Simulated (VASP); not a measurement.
A convergence study with VASP on MnNi3 (space group Pm-3m): one setting is varied, all else stays as given below, so the limit is that of these other settings. Each run relaxes cell and ions from the cell shown.

```xyz
4
Lattice="3.5435 0.0000 0.0000 0.0000 3.5435 0.0000 0.0000 0.0000 3.5435" Properties=species:S:1:pos:R:3 pbc="T T T"
Mn     0.0000     0.0000     0.0000
Ni     0.0000     1.7717     1.7717
Ni     1.7717     0.0000     1.7717
Ni     1.7717     1.7717     0.0000
```

All values below come from PBEsol GGA, VASP's PBE PAW potentials (set 64) (plane waves; VASP). The tightest run used: 550 eV cut-off, 13×13×13 Γ-centred mesh, first-order Methfessel-Paxton smearing of 0.10 eV, potentials Mn_pv Ni.

The moment is given per four-atom cell. Other spin orders were not tried in this run.

```json
[
 {"setting": "2×2×2 mesh", "relaxed volume (Å³/atom)": "10.923", "E (eV/atom)": "-7.0255", "moment (μB)": "5.406", "irreducible k-points": "4"},
 {"setting": "3×3×3 mesh", "relaxed volume (Å³/atom)": "10.677", "E (eV/atom)": "-7.1676", "moment (μB)": "4.380", "irreducible k-points": "4"},
 {"setting": "4×4×4 mesh", "relaxed volume (Å³/atom)": "10.873", "E (eV/atom)": "-7.0906", "moment (μB)": "5.348", "irreducible k-points": "10"}
]
```

Problem. These are the cheaper rows. Estimate the results at 13×13×13 mesh, and how far the last row shown lies from them.

Solution. 
```tsv
quantity	tightest run	last row shown is off by
relaxed volume (Å³/atom)	10.782	0.091
E (eV/atom)	-7.1120	0.0214
moment (μB)	4.709	0.639
```

The structure comes from a computed database's MnNi3 entry (Pm-3m); how it stands against other phases isn't given here.
